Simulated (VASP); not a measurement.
Computed with PBE GGA with D3 dispersion (Becke-Johnson damping), VASP's PBE PAW potentials (set 64) (plane waves; VASP 6.6.1).

VASP input:

KPOINTS:
```
Automatic mesh
0
Gamma
16 16 16
0 0 0
```

INCAR:
```
! general
SYSTEM   =  Co
PREC     =  Accurate
ENCUT    =  400
LREAL    =  .FALSE.
LASPH    =  .TRUE.

! electronic loop
EDIFF    =  1E-6
NELM     =  100
ALGO     =  Normal
LMAXMIX  =  4

! smearing
ISMEAR   =  1
SIGMA    =  0.1

! functional
GGA      =  PE
IVDW     =  12

! spin
ISPIN    =  2
MAGMOM   =  3.0

! ions
IBRION   =  2
NSW      =  60
ISIF     =  3
EDIFFG   =  -0.01

! output
LWAVE    =  .FALSE.
LCHARG   =  .FALSE.
LORBIT   =  10
```

File POSCAR:
```
Co
1
    0.0000000000     1.7720500000     1.7720500000
    1.7720500000     0.0000000000     1.7720500000
    1.7720500000     1.7720500000     0.0000000000
Co
1
Direct
  0.0000000000   0.0000000000   0.0000000000
```

POTCAR, in this order: Co (PBE.64 set). Program: vasp_std.

Output of the run:

OSZICAR:
```
       N       E                     dE             d eps       ncg     rms          rms(c)
DAV:   1     0.189652005937E+02    0.18965E+02   -0.37106E+03  5954   0.937E+02
DAV:   2    -0.732124617919E+01   -0.26286E+02   -0.24699E+02  5974   0.137E+02
DAV:   3    -0.782205411667E+01   -0.50081E+00   -0.49984E+00  6568   0.236E+01
DAV:   4    -0.782811276180E+01   -0.60586E-02   -0.60575E-02  6686   0.232E+00
DAV:   5    -0.782829583065E+01   -0.18307E-03   -0.18306E-03  6822   0.354E-01    0.110E+01
DAV:   6    -0.722971562633E+01    0.59858E+00   -0.13706E+01  6354   0.550E+01    0.465E+00
DAV:   7    -0.703201300231E+01    0.19770E+00   -0.16967E+00  6388   0.181E+01    0.247E+00
DAV:   8    -0.702129264116E+01    0.10720E-01   -0.10557E-02  8006   0.110E+00    0.114E+00
DAV:   9    -0.701497406872E+01    0.63186E-02   -0.71043E-03  8522   0.840E-01    0.285E-01
DAV:  10    -0.701440855648E+01    0.56551E-03   -0.52252E-04  7952   0.195E-01    0.423E-02
DAV:  11    -0.701439866901E+01    0.98875E-05   -0.59712E-05  6874   0.104E-01    0.349E-02
DAV:  12    -0.701440010281E+01   -0.14338E-05   -0.35422E-06  6136   0.176E-02    0.171E-02
DAV:  13    -0.701439973487E+01    0.36794E-06   -0.12323E-06  3104   0.108E-02
   1 F= -.74204218E+01 E0= -.74202459E+01  d E =-.742042E+01  mag=     1.6313
       N       E                     dE             d eps       ncg     rms          rms(c)
DAV:   1    -0.844963171619E+01   -0.14352E+01   -0.26235E+01  6394   0.775E+01    0.106E+01
DAV:   2    -0.717477013861E+01    0.12749E+01   -0.13637E+01  6342   0.548E+01    0.595E+00
DAV:   3    -0.699342197089E+01    0.18135E+00   -0.11445E+00  6348   0.161E+01    0.305E+00
DAV:   4    -0.697051711059E+01    0.22905E-01   -0.67250E-03  6486   0.750E-01    0.871E-01
DAV:   5    -0.695301968876E+01    0.17497E-01   -0.22513E-02  8426   0.106E+00    0.195E-01
DAV:   6    -0.695318882745E+01   -0.16914E-03   -0.39896E-04  6232   0.282E-01    0.938E-02
DAV:   7    -0.695317011600E+01    0.18711E-04   -0.25251E-05  6292   0.625E-02    0.393E-02
DAV:   8    -0.695316381316E+01    0.63028E-05   -0.40197E-06  5644   0.268E-02    0.313E-03
DAV:   9    -0.695316334431E+01    0.46885E-06   -0.24272E-07  3038   0.475E-03
   2 F= -.74126479E+01 E0= -.74126663E+01  d E =0.777397E-02  mag=     1.5683
       N       E                     dE             d eps       ncg     rms          rms(c)
DAV:   1    -0.743329292844E+01   -0.48013E+00   -0.76563E+00  6312   0.454E+01    0.513E+00
DAV:   2    -0.710163806978E+01    0.33165E+00   -0.46873E+00  6492   0.289E+01    0.318E+00
DAV:   3    -0.702491319822E+01    0.76725E-01   -0.46449E-01  6382   0.102E+01    0.160E+00
DAV:   4    -0.701910101998E+01    0.58122E-02   -0.19439E-03  6166   0.544E-01    0.553E-01
DAV:   5    -0.701403371020E+01    0.50673E-02   -0.69330E-03  7640   0.686E-01    0.125E-01
DAV:   6    -0.701404049314E+01   -0.67829E-05   -0.14346E-04  6846   0.156E-01    0.603E-02
DAV:   7    -0.701405592818E+01   -0.15435E-04   -0.11053E-05  6654   0.300E-02    0.303E-02
DAV:   8    -0.701405961747E+01   -0.36893E-05   -0.31368E-06  5878   0.267E-02    0.676E-03
DAV:   9    -0.701405994300E+01   -0.32553E-06   -0.16776E-07  2916   0.388E-03
   3 F= -.74447957E+01 E0= -.74447339E+01  d E =-.243738E-01  mag=     1.5905
```

OUTCAR:
```
------------------------ aborting loop because EDIFF is reached ----------------------------------------
 Edisp (eV)   -0.43074
  FORCE on cell =-STRESS in cart. coord.  units (eV):
  Direction    XX          YY          ZZ          XY          YZ          ZX
  --------------------------------------------------------------------------------------
  Total      -0.00358    -0.00358    -0.00358    -0.00000    -0.00000     0.00000
  in kB      -0.54501    -0.54501    -0.54501    -0.00000    -0.00000     0.00000
  external pressure =       -0.55 kB  Pullay stress =        0.00 kB
  volume of cell :       10.51
      direct lattice vectors                 reciprocal lattice vectors
     0.000000000  1.738602112  1.738602112    -0.287587365  0.287587365  0.287587365
     1.738602112  0.000000000  1.738602112     0.287587365 -0.287587365  0.287587365
     1.738602112  1.738602112  0.000000000     0.287587365  0.287587365 -0.287587365
 POSITION                                       TOTAL-FORCE (eV/Angst)
 -----------------------------------------------------------------------------------
      0.00000      0.00000      0.00000        -0.000000     -0.000000     -0.000000
 -----------------------------------------------------------------------------------
    total drift:                                0.000000      0.000000     -0.000000
  FREE ENERGIE OF THE ION-ELECTRON SYSTEM (eV)
  ---------------------------------------------------
  free  energy   TOTEN  =        -7.4447956514 eV

  energy  without entropy=       -7.4446104335  energy(sigma->0) =       -7.44473391

 total charge

# of ion       s       p       d       tot
------------------------------------------
    1        0.503   0.552   7.279   8.334

 magnetization (x)

# of ion       s       p       d       tot
------------------------------------------
    1       -0.014  -0.049   1.665   1.602

 reached required accuracy - stopping structural energy minimisation
```
(Selected blocks of OUTCAR.)

### CONTCAR
```
Co
   1.00000000000000
     0.0000000000000000    1.7386021119025530    1.7386021119025530
     1.7386021119025530    0.0000000000000000    1.7386021119025530
     1.7386021119025530    1.7386021119025530    0.0000000000000000
  Co
     1
Direct
     0.0000000000000000    0.0000000000000000    0.0000000000000000
```

Energy and stress use the plane-wave basis of the starting cell.

The structure comes from a measured Co entry (Fm-3m) of the Crystallography Open Database, whose conditions weren't checked. This run relaxes it. Symmetry was kept, so distortions that lower it aren't found.
